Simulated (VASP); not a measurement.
Consider the following.

```xyz
2
Lattice="0.0000 2.9963 2.9963 2.9963 0.0000 2.9963 2.9963 2.9963 0.0000" Properties=species:S:1:pos:R:3 pbc="T T T"
Tm     2.9963     2.9963     2.9963
Te     0.0000     0.0000     0.0000
```

All values below come from PBEsol GGA, VASP's PBE PAW potentials (set 64) (plane waves; VASP). Numerical set-up: 530 eV cut-off, 10×10×10 Γ-centred mesh, first-order Methfessel-Paxton smearing of 0.10 eV, potentials Tm_3 Te.

The 4f electrons are frozen in the core of the lanthanide potential, so 4f levels, which can set the real gap, and their magnetism are missing. Finite-difference elastic constants of metals are sensitive to mesh and smearing; shear constants can be off by tens of GPa.

Q: Give the elastic stiffness tensor with the ions relaxed (GPa, in the frame of the cell).

A: 
|  | xx | yy | zz | yz | xz | xy |
|---|---|---|---|---|---|---|
| xx | 195 | 13.4 | 13.4 | 0.0 | 0.0 | 0.0 |
| yy | 13.4 | 195 | 13.4 | 0.0 | 0.0 | 0.0 |
| zz | 13.4 | 13.4 | 195 | 0.0 | 0.0 | 0.0 |
| yz | 0.0 | 0.0 | 0.0 | 4.8 | 0.0 | 0.0 |
| xz | 0.0 | 0.0 | 0.0 | 0.0 | 4.8 | 0.0 |
| xy | 0.0 | 0.0 | 0.0 | 0.0 | 0.0 | 4.8 |

Q: What does the run give for the Hill bulk modulus, Hill shear modulus, Young's modulus, Poisson's ratio?

A: 
```json
{
 "hill_bulk_modulus": "73.9 GPa",
 "hill_shear_modulus": "23.4 GPa",
 "Young's modulus": "63.6 GPa",
 "Poisson's ratio": "0.357"
}
```

The structure comes from a computed database's TmTe entry (Fm-3m); how it stands against other phases isn't given here. It was relaxed first. The electron count is odd and the run is not spin-polarised, which forces a metal.
